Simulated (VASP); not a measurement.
# BiAsP2 with SCAN: from relaxation to properties, part 3 of 4

Aim: relax BiAsP2, then compute properties on the relaxed cell. The cell is invented: it takes the structure of a Materials Project entry for AsP (space group 160 there), with some of its atoms replaced by other elements, volume scaled by an estimate. It may not be a known or stable phase.

VASP 6.6.1; SCAN; plane waves and PAW (Bi_d, As, P); invented cell.

Still holding for the runs below: The k-mesh is coarse for a metal.

So far. Step 2 (Rough relaxation of the start cell): It ends with a largest force of 0.017 eV/Å and a pressure of -0.02 GPa. Step 3 (Relaxing cell and atoms (SCAN)): It ends with a largest force of 0.008 eV/Å and a pressure of -0.01 GPa.

### Step 4. Density, ELF and potential (SCAN)

The relaxed cell gets a fresh self-consistent run, on a basis set for its own volume, to fix the density and to check the remaining stress.

INCAR reads:

```
SYSTEM = BiAsP2
PREC = Accurate
ENCUT = 400
EDIFF = 1E-06
NELM = 100
ISMEAR = 0
SIGMA = 0.05
LREAL = .FALSE.
ALGO = Normal
METAGGA = SCAN
LASPH = .TRUE.
NBANDS = 21
LORBIT = 11
LWAVE = .FALSE.
LCHARG = .TRUE.
ISIF = 2
LELF = .TRUE.
LVHAR = .TRUE.
```

POSCAR reads:

```
BiAsP2
1.0
    3.7644573498     -1.9300774390      0.0152129743
    3.7644573498      1.9300774390      0.0152129743
   -2.0692443336      0.0000000000      6.3105029920
Bi As P
1 1 2
Direct
    0.8549401531      0.8549401531      0.6161950314
    0.3249651231      0.3249651231      0.1154669446
    0.1535998076      0.1535998076      0.3628545033
    0.6664949162      0.6664949162      0.9054835209
```

KPOINTS reads:

```
Automatic mesh
0
Gamma
7 7 4
0 0 0
```

The projector-augmented-wave data sets are Bi_d, As and P (PBE family, release 64).

Started as:

```
$ mpirun -np 2 vasp_std
```

Log:

```text
[banner, memory and clock lines left out]
running    2 mpi-ranks, on    1 nodes
 distrk:  each k-point on    2 cores,    1 groups
 distr:  one band on    1 cores,    2 groups

 POSCAR found type information on POSCAR BiAsP
 POSCAR found :  3 types and       4 ions
 [... a notice as in an earlier step ...]

 LDA part: xc-table for (None), standard interpolation
|                                                                             |
|           W    W    AA    RRRRR   N    N  II  N    N   GGGG   !!!           |
|           W    W   A  A   R    R  NN   N  II  NN   N  G    G  !!!           |
|           W    W  A    A  R    R  N N  N  II  N N  N  G       !!!           |
|           W WW W  AAAAAA  RRRRR   N  N N  II  N  N N  G  GGG   !            |
|           WW  WW  A    A  R   R   N   NN  II  N   NN  G    G                |
|           W    W  A    A  R    R  N    N  II  N    N   GGGG   !!!           |
|                                                                             |
|     The number of bands has been changed from the values supplied in        |
|     The orbitals not found in the WAVECAR file will be initialized with     |
|     random numbers, which is usually adequate. For correlated               |
|     calculations, however, you should redo the groundstate calculation.     |
|     I found NBANDS = 21. Now, NBANDS = 22.                                  |
|                                                                             |

 POSCAR, INCAR and KPOINTS ok, starting setup
 FFT: planning ... GRIDC
 FFT: planning ... GRID_SOFT
 FFT: planning ... GRID
 WAVECAR not read
 entering main loop
       N       E                     dE             d eps       ncg     rms          rms(c)
DAV:   1     0.111134684430E+03    0.11113E+03   -0.12502E+04  2640   0.115E+03
DAV:   2    -0.105807402419E+03   -0.21694E+03   -0.20631E+03  2848   0.308E+02
DAV:   3    -0.124458193308E+03   -0.18651E+02   -0.18041E+02  3392   0.975E+01
DAV:   4    -0.125022427765E+03   -0.56423E+00   -0.56221E+00  3100   0.190E+01
DAV:   5    -0.125042334081E+03   -0.19906E-01   -0.19902E-01  3860   0.352E+00    0.585E+00
DAV:   6    -0.118847743783E+03    0.61946E+01   -0.17823E+00  3086   0.169E+01    0.361E+00
DAV:   7    -0.118847222259E+03    0.52152E-03   -0.23407E-01  2910   0.417E+00    0.173E+00
DAV:   8    -0.118858586089E+03   -0.11364E-01   -0.36927E-02  3174   0.170E+00    0.301E-01
DAV:   9    -0.118857692756E+03    0.89333E-03   -0.48095E-03  3206   0.496E-01    0.147E-01
DAV:  10    -0.118857739278E+03   -0.46522E-04   -0.66371E-04  3202   0.207E-01    0.602E-02
DAV:  11    -0.118857685101E+03    0.54177E-04   -0.11020E-04  3110   0.850E-02    0.277E-02
DAV:  12    -0.118857665820E+03    0.19281E-04   -0.56896E-05  3280   0.638E-02    0.124E-02
DAV:  13    -0.118857663348E+03    0.24723E-05   -0.47742E-06  3286   0.182E-02    0.637E-03
DAV:  14    -0.118857658077E+03    0.52704E-05   -0.13972E-06  2080   0.968E-03    0.178E-03
DAV:  15    -0.118857658337E+03   -0.26023E-06   -0.27577E-07  1566   0.440E-03
   1 F= -.11885766E+03 E0= -.11885743E+03  d E =-.459836E-03
```

Wall time 3 min (2 MPI ranks of AMD EPYC 7R43, shared host); peak memory 0.33 GiB.

OUTCAR, selected parts (step 4):

```text
  LATTYP: Found a base centered monoclinic cell.
 ALAT       =     7.5289761782
 B/A-ratio  =     0.5127064805
 C/A-ratio  =     0.8820722319
 COS(beta)  =    -0.3077389747

The static configuration has the point symmetry C_1h.

 Found     60 irreducible k-points:

   k-points           NKPTS =     60   k-points in BZ     NKDIM =     60   number of bands    NBANDS=     22

   ENCUT  =  400.0 eV  29.40 Ry    5.42 a.u.   6.90  6.90 10.83*2*pi/ulx,y,z

   NELECT =      30.0000    total number of electrons

 E-fermi :   6.5168

 k-point     1 :       0.0000    0.0000    0.0000
  band No.  band energies     occupation
    ...
     12       4.0774      2.00000
     13       4.5395      2.00000
     14       4.8413      2.00000
     15       5.9222      2.00000
     16       6.2188      2.00000
     17       7.1186      0.00000
     18       7.9119      0.00000
     19       8.6687      0.00000
     20       9.5877      0.00000
     21       9.7123      0.00000
    ...

 k-point     2 :       0.1429    0.0000    0.0000
  band No.  band energies     occupation
    ...
     11       3.1592      2.00000
     12       3.8142      2.00000
     13       4.2569      2.00000
     14       4.7634      2.00000
     15       5.1639      2.00000
     16       7.3895      0.00000
     17       7.6193      0.00000
     18       8.3361      0.00000
     19       9.2146      0.00000
     20       9.5199      0.00000
    ...

  Total       -0.0128903     -0.0154343      0.0129592      0.0000000      0.0000000     -0.0044823
  in kB       -0.2249194     -0.2693095      0.2261227      0.0000000      0.0000000     -0.0782099
  external PRESSURE =      -0.0893687 kB  Pullay stress =       0.0000000 kB

 POSITION                                       TOTAL-FORCE (eV/Angst)
 -----------------------------------------------------------------------------------
      5.16171      0.00000      3.91451        -0.008709      0.000000      0.001231
      2.20771      0.00000      0.73854         0.002224      0.000000     -0.001147
      0.40561      0.00000      2.29447         0.001033      0.000000     -0.006504
      3.14432      0.00000      5.73434         0.005452      0.000000      0.006420
 -----------------------------------------------------------------------------------
    total drift:                               -0.010154      0.000000     -0.001211

  FREE ENERGIE OF THE ION-ELECTRON SYSTEM (eV)
  ---------------------------------------------------
  free  energy   TOTEN  =      -118.8576583375 eV

  energy  without entropy=     -118.8571985016  energy(sigma->0) =     -118.85742842

 total charge
# of ion       s       p       d       tot
------------------------------------------
    1        1.588   1.272   9.946  12.807
    2        1.310   1.309   0.060   2.679
    3        1.090   1.355   0.000   2.445
    4        1.087   1.345   0.000   2.432
--------------------------------------------------
tot          5.075   5.281  10.007  20.363

[... 3 parts as in an earlier step ...]

[... 7 further parts left out ...]
```

Numbers from this step:

```yaml
scf_cycles: 15
bands: 22
free_energy_toten: -118.8577 eV
energy_at_zero_smearing: -118.8574 eV
pressure: -0.008937 GPa
```

Valence electrons inside each PAW sphere by angular momentum. Sphere charges, by row:

```
atom  s (e)  p (e)  d (e)  tot (e)
 Bi1  1.588  1.272  9.946    12.81
 As2   1.31  1.309   0.06    2.679
  P3   1.09  1.355      0    2.445
  P4  1.087  1.345      0    2.432
```

ELF in the ac plane of the conventional cell at fractional y = 0.000, with atoms of Bi and As and P within 0.2 Å of it. It is the smooth field of the valence electrons, not physical close to the nuclei.

Ten even steps from '0' (0.02) to '9' (0.93), each cell a mean:
```
001367777426998775310
000245542149986675321
200112110169987776554
520000000179998888888
830000000148888898899
840000000014556775589
721111110001135653489
423433210000025665787
345554320000025787774
454334420000024666532
553324421000012332114
642235433210001110024
654454566641000000024
555556889874100000014
344468888995100000002
122578548995101221000
002576348973135543100
002467678842578765200
```
Columns run along a (7.5 Å), rows up along c (6.6 Å), edges of the conventional cell, whose origin can differ from the input's. Atoms in or near the plane, at fractional coordinates: Bi at (0.15, 0.38), As at (0.68, 0.88), P at (0.85, 0.64), P at (0.33, 0.09).

Valence density in the ac plane of the conventional cell at fractional y = 0.000, with atoms of Bi and As and P within 0.2 Å of it. It is the smooth field of the valence electrons, not physical close to the nuclei.

Values in units of 1e0 e/Å³, 10 rows by 16 columns, each cell a mean:
```
0.0 0.1 0.1 0.3 0.4 0.4 0.2 0.1 0.2 0.5 0.4 0.2 0.5 0.3 0.1 0.0
0.1 0.1 0.1 0.1 0.1 0.1 0.1 0.1 0.3 0.6 0.2 0.3 0.5 0.4 0.2 0.2
0.2 0.1 0.0 0.0 0.0 0.0 0.0 0.1 0.2 0.4 0.5 0.5 0.7 0.7 0.6 0.5
0.2 0.1 0.1 0.1 0.1 0.1 0.1 0.1 0.1 0.1 0.2 0.4 0.6 0.0 0.4 0.6
0.2 0.4 0.8 0.9 0.4 0.2 0.1 0.0 0.0 0.1 0.1 0.4 0.6 0.5 0.5 0.3
0.6 3.1 6.6 4.6 1.1 0.2 0.1 0.0 0.0 0.1 0.1 0.2 0.2 0.2 0.1 0.2
1.2 4.9 7.0 3.3 0.7 0.2 0.1 0.1 0.1 0.1 0.1 0.1 0.1 0.0 0.1 0.2
0.5 1.1 1.0 0.6 0.5 0.5 0.5 0.3 0.2 0.1 0.0 0.0 0.0 0.0 0.1 0.2
0.1 0.1 0.2 0.4 0.6 0.2 0.6 0.6 0.2 0.1 0.1 0.1 0.1 0.1 0.1 0.1
0.0 0.1 0.2 0.5 0.5 0.3 0.6 0.3 0.1 0.2 0.3 0.4 0.3 0.2 0.1 0.0
```
Columns run along a (7.5 Å), rows up along c (6.6 Å), edges of the conventional cell, whose origin can differ from the input's. Atoms in or near the plane, at fractional coordinates: Bi at (0.15, 0.38), As at (0.68, 0.88), P at (0.85, 0.64), P at (0.33, 0.09).

Electrostatic potential energy in the ac plane of the conventional cell at fractional y = 0.000, with atoms of Bi and As and P within 0.2 Å of it. With pseudopotentials it is smooth inside the atoms' cores, unlike the true potential.

Ten even steps from '_' (-87 eV) to '@' (3 eV), each cell a mean:
```
@@@@@@@@@@%%##%%@@@@@@@@%%++====**%%@@@@@@
@@@@@@@@@@@@@@@@@@@@@@@@**++##++++%%@@@@@@
@@@@@@@@@@@@@@@@@@@@@@%%++++**==##@@@@@@@@
@@@@@@@@@@@@@@@@@@@@@@%%**==++**%%@@%%@@@@
@@@@@@@@@@@@@@@@@@@@@@@@%%%%%%%%%%**==**%%
@@@@@@@@@@@@@@@@@@@@@@@@@@@@@@%%++..__::##
@@@@@@@@@@@@@@@@@@@@@@@@@@@@@@%%::____--%%
@@@@@@%%%%@@@@@@@@@@@@@@@@@@@@%%--..::**@@
@@@@##++++##@@@@@@@@@@@@@@@@@@%%##**##@@@@
@@**::____==%%@@@@@@@@@@@@@@@@@@@@@@@@@@@@
##::______--%%@@@@@@@@@@@@@@@@@@@@@@@@@@@@
**..____..++@@@@@@@@@@@@@@@@@@@@@@@@@@@@@@
##--....++%%@@@@@@@@@@@@@@@@@@@@@@@@@@@@@@
%%##**##%%@@@@%%%%@@@@@@@@@@@@@@@@@@@@@@@@
@@@@@@@@@@%%++--==##@@@@@@@@@@@@@@@@@@@@@@
@@@@@@@@@@++..__..**@@@@@@@@@@@@@@@@@@@@@@
@@@@@@@@%%--____::##@@@@@@@@@@@@@@@@@@@@@@
@@@@@@@@%%++::--**@@@@@@@@%%##**%%@@@@@@@@
```
Columns run along a (7.5 Å; values clipped at the 3rd and 97th percentile), rows up along c (6.6 Å), edges of the conventional cell, whose origin can differ from the input's. Atoms in or near the plane, at fractional coordinates: Bi at (0.15, 0.38), As at (0.68, 0.88), P at (0.85, 0.64), P at (0.33, 0.09).

In this run the pressure is -0.01 GPa, small enough to go on.

### Step 5. Bands along the symmetry lines (SCAN)

Levels along the symmetry lines show where the bands peak and cross; KPOINTS_OPT computes them in the converged potential.

INCAR reads:

```
SYSTEM = BiAsP2
PREC = Accurate
ENCUT = 400
EDIFF = 1E-06
NELM = 100
ISMEAR = 0
SIGMA = 0.05
LREAL = .FALSE.
ALGO = Normal
METAGGA = SCAN
LASPH = .TRUE.
NBANDS = 29
LORBIT = 11
LWAVE = .FALSE.
LCHARG = .FALSE.
KPAR = 2
```

POSCAR is that of step 4.

KPOINTS is that of step 4.

KPOINTS_OPT reads:

```
Line mode
16
Line-mode
Reciprocal
  0.00000000   0.00000000   0.00000000 GAMMA
  0.50000000   0.50000000  -1.00000000 Y

  0.50000000   0.50000000  -1.00000000 Y
  0.38180031   0.38180031  -1.16438186 F

  0.38180031   0.38180031  -1.16438186 F
  0.50000000   0.50000000  -0.50000000 L

  0.50000000   0.50000000  -0.50000000 L
  0.70273426   0.29726574  -0.50000000 I

  0.29726574  -0.29726574   0.50000000 I1
  0.00000000   0.00000000   0.50000000 Z

  0.00000000   0.00000000   0.50000000 Z
  0.61819969   0.61819969   0.16438186 F1

  0.50000000   0.50000000  -1.00000000 Y
  0.63476087   0.36523913  -1.00000000 X1

  0.36523913  -0.36523913   0.00000000 X
  0.00000000   0.00000000   0.00000000 GAMMA

  0.00000000   0.00000000   0.00000000 GAMMA
  0.50000000   0.00000000  -0.50000000 N

  0.50000000   0.00000000   0.00000000 M
  0.00000000   0.00000000   0.00000000 GAMMA
```

Started as:

```
$ mpirun -np 2 vasp_std
```

Log:

```text
[... set-up lines as in an earlier step ...]
 entering main loop
       N       E                     dE             d eps       ncg     rms          rms(c)
DAV:   1     0.114655714709E+03    0.11466E+03   -0.11806E+04  3493   0.871E+02
DAV:   2    -0.104161291073E+03   -0.21882E+03   -0.20349E+03  3678   0.253E+02
DAV:   3    -0.124450119867E+03   -0.20289E+02   -0.19808E+02  4396   0.838E+01
DAV:   4    -0.125024843406E+03   -0.57472E+00   -0.57285E+00  4195   0.151E+01
DAV:   5    -0.125042317351E+03   -0.17474E-01   -0.17471E-01  4771   0.274E+00    0.585E+00
DAV:   6    -0.118847657557E+03    0.61947E+01   -0.16336E+00  4344   0.128E+01    0.361E+00
DAV:   7    -0.118847331228E+03    0.32633E-03   -0.21835E-01  4000   0.318E+00    0.173E+00
DAV:   8    -0.118858581581E+03   -0.11250E-01   -0.34922E-02  4017   0.129E+00    0.292E-01
DAV:   9    -0.118857698055E+03    0.88353E-03   -0.43068E-03  4177   0.386E-01    0.150E-01
DAV:  10    -0.118857745867E+03   -0.47812E-04   -0.62409E-04  4265   0.160E-01    0.593E-02
DAV:  11    -0.118857687424E+03    0.58443E-04   -0.96763E-05  4207   0.651E-02    0.279E-02
DAV:  12    -0.118857664140E+03    0.23283E-04   -0.51490E-05  4197   0.482E-02    0.126E-02
DAV:  13    -0.118857662833E+03    0.13074E-05   -0.44690E-06  4438   0.140E-02    0.632E-03
DAV:  14    -0.118857657842E+03    0.49903E-05   -0.12170E-06  3025   0.694E-03    0.175E-03
DAV:  15    -0.118857658159E+03   -0.31618E-06   -0.20037E-07  2435   0.311E-03
   1 F= -.11885766E+03 E0= -.11885743E+03  d E =-.459836E-03
 Start KPOINTS_OPT (optional k-point list driver)
k-point batch [1-60\160]
       N       E                     dE             ncg
DAV:   1     0.421333616717E+04   -0.34677E+05     3511
DAV:   2    -0.896440192306E+04   -0.13178E+05     3705
DAV:   3    -0.102184353096E+05   -0.12540E+04     4440
DAV:   4    -0.102536109282E+05   -0.35176E+02     4244
DAV:   5    -0.102547023289E+05   -0.10914E+01     5125
DAV:   6    -0.102547327719E+05   -0.30443E-01     4554
DAV:   7    -0.102547337184E+05   -0.94644E-03     5360
DAV:   8    -0.102547337271E+05   -0.87205E-05     3696
DAV:   9    -0.102547337275E+05   -0.42533E-06     3158
[...]
k-point batch [121-160\160]
       N       E                     dE             ncg
DAV:   1     0.191531303765E+05   -0.12487E+05     2344
DAV:   2     0.104390954336E+05   -0.87140E+04     2406
DAV:   3     0.959816673539E+04   -0.84093E+03     2832
DAV:   4     0.957331547246E+04   -0.24851E+02     2814
DAV:   5     0.957259193980E+04   -0.72353E+00     3156
DAV:   6     0.957256759197E+04   -0.24348E-01     3116
DAV:   7     0.957256705494E+04   -0.53703E-03     3235
DAV:   8     0.957256704534E+04   -0.96041E-05     2514
DAV:   9     0.957256704469E+04   -0.65150E-06     1871
```

Elapsed: 9.4 min, on 2 MPI ranks; peak memory 0.54 GiB.

OUTCAR, selected parts (step 5):

```text
   k-points           NKPTS =     60   k-points in BZ     NKDIM =     60   number of bands    NBANDS=     29

   NELECT =      30.0000    total number of electrons

 E-fermi :   6.5168

  Total       -0.0123424     -0.0149621      0.0135277      0.0000000      0.0000000     -0.0044497
  in kB       -0.2153595     -0.2610708      0.2360420      0.0000000      0.0000000     -0.0776411
  external PRESSURE =      -0.0801294 kB  Pullay stress =       0.0000000 kB

 POSITION                                       TOTAL-FORCE (eV/Angst)
 -----------------------------------------------------------------------------------
      5.16171      0.00000      3.91451        -0.008709      0.000000      0.001230
      2.20771      0.00000      0.73854         0.002235      0.000000     -0.001148
      0.40561      0.00000      2.29447         0.001007      0.000000     -0.006506
      3.14432      0.00000      5.73434         0.005468      0.000000      0.006424
 -----------------------------------------------------------------------------------
    total drift:                               -0.010238      0.000000     -0.001258

  FREE ENERGIE OF THE ION-ELECTRON SYSTEM (eV)
  ---------------------------------------------------
  free  energy   TOTEN  =      -118.8576581587 eV

  energy  without entropy=     -118.8571983225  energy(sigma->0) =     -118.85742824

[... 14 parts as in an earlier step ...]

[... 3 further parts left out ...]
```

Spin-orbit coupling is off here; with elements this heavy it splits and shifts levels by tenths of an eV or more. The path was typed for another setting of this lattice: F, F1, X, X1 and Y lie outside the first zone, so these labels don't mark the standard points and true extrema may be missed.

Numbers from this step:

```yaml
bands: 29
pressure: -0.008013 GPa
```

The electronic bands at the labelled points (eV, zero at the Fermi level; # counts the bands kept):

| point | #5 | #6 | #7 | #8 | #9 | #10 | #11 | #12 |
| --- | --- | --- | --- | --- | --- | --- | --- | --- |
| Γ | -2.44 | -1.98 | -1.68 | -0.59 | -0.30 | 0.60 | 1.40 | 2.15 |
| 0.53 of the way | -3.87 | -2.31 | -2.15 | -0.78 | 1.18 | 1.69 | 2.35 | 2.90 |
| Y | -4.19 | -1.88 | -1.61 | -0.65 | 0.77 | 0.79 | 1.78 | 2.11 |
| 0.53 of the way | -3.83 | -2.21 | -1.81 | -0.40 | 0.72 | 1.13 | 1.83 | 2.41 |
| F | -3.21 | -2.69 | -2.13 | -0.35 | 0.90 | 1.83 | 1.99 | 2.82 |
| 0.53 of the way | -3.89 | -3.08 | -1.89 | -0.39 | 0.93 | 1.15 | 2.05 | 2.82 |
| L | -4.02 | -2.77 | -2.32 | -1.88 | 2.15 | 3.14 | 3.27 | 3.60 |
| 0.53 of the way | -4.65 | -4.01 | -0.74 | -0.45 | 0.96 | 1.15 | 3.41 | 4.11 |
| I | -4.15 | -3.46 | -2.29 | -2.01 | 1.57 | 1.94 | 2.88 | 3.72 |
| jump to I1 | -4.15 | -3.46 | -2.29 | -2.01 | 1.57 | 1.94 | 2.88 | 3.72 |
| 0.47 of the way | -3.38 | -3.21 | -2.76 | -2.27 | 1.61 | 1.94 | 2.32 | 2.65 |
| Z | -2.43 | -1.78 | -1.68 | -1.21 | 0.77 | 1.59 | 1.89 | 2.10 |
| 0.47 of the way | -4.03 | -3.04 | -1.91 | -0.39 | 1.00 | 1.38 | 2.31 | 3.16 |
| F1 | -3.21 | -2.69 | -2.13 | -0.35 | 0.90 | 1.83 | 1.99 | 2.82 |
| jump to Y | -4.19 | -1.88 | -1.61 | -0.65 | 0.77 | 0.79 | 1.78 | 2.11 |
| 0.47 of the way | -4.04 | -2.94 | -2.37 | -0.08 | 0.58 | 1.32 | 2.75 | 2.90 |
| X1 | -3.79 | -3.52 | -3.24 | -0.56 | 1.07 | 2.99 | 3.25 | 3.44 |
| jump to X | -3.79 | -3.52 | -3.24 | -0.56 | 1.07 | 2.99 | 3.25 | 3.44 |
| 0.53 of the way | -3.93 | -2.13 | -1.92 | -1.56 | 0.94 | 1.22 | 1.53 | 3.56 |
| Γ | -2.44 | -1.98 | -1.68 | -0.59 | -0.30 | 0.60 | 1.40 | 2.15 |
| 0.47 of the way | -2.94 | -2.48 | -2.27 | -1.56 | 1.35 | 2.09 | 2.24 | 2.65 |
| N | -4.20 | -2.80 | -2.63 | -0.49 | -0.08 | 0.53 | 1.45 | 1.93 |
| jump to M | -4.06 | -3.43 | -3.03 | -2.60 | 2.60 | 2.87 | 2.98 | 3.69 |
| 0.53 of the way | -3.26 | -2.74 | -2.36 | -0.94 | 1.20 | 1.64 | 2.02 | 2.86 |
| Γ | -2.44 | -1.98 | -1.68 | -0.59 | -0.30 | 0.60 | 1.40 | 2.15 |

Of the projections kept (Bi, As, P), the largest for each band there; the rest of the weight can lie on other orbitals:

```csv
point,#5,#6,#7,#8,#9,#10,#11,#12
Γ,P 0.57,P 0.56,P 0.62,P 0.48,P 0.48,Bi 0.41,P 0.36,Bi 0.52
Y,P 0.48,P 0.56,P 0.60,P 0.49,Bi 0.43,As 0.36,P 0.49,Bi 0.53
F,P 0.48,P 0.52,P 0.56,P 0.54,P 0.37,Bi 0.38,P 0.47,Bi 0.44
L,As 0.51,P 0.53,P 0.50,P 0.47,P 0.49,P 0.42,P 0.47,Bi 0.40
I,P 0.48,P 0.49,P 0.51,P 0.48,P 0.43,P 0.47,P 0.40,P 0.45
I1,P 0.48,P 0.49,P 0.51,P 0.48,P 0.43,P 0.47,P 0.40,P 0.45
```

There is no gap at this level.

[end of part 3 of 4]

[Lines on the potential files, build, host, timing and source positions are cut from VASP's logs without a mark.]

[Logs are printed without paths, hosts, clocks, repeated set-up lines and the standing remarks that a program may print on its own settings, such as how far it seeks lower states.]

[Hosts, paths, dates, database ids (printed as entryN), source tags and the programs' standing remarks are cut or masked in the printed files.]

[A measured line is paired with the nearest computed mode of its activity, which favours agreement.]

[In band tables of VASP the shares of atoms and orbitals are scaled to a sum of 1 inside the atoms' spheres.]
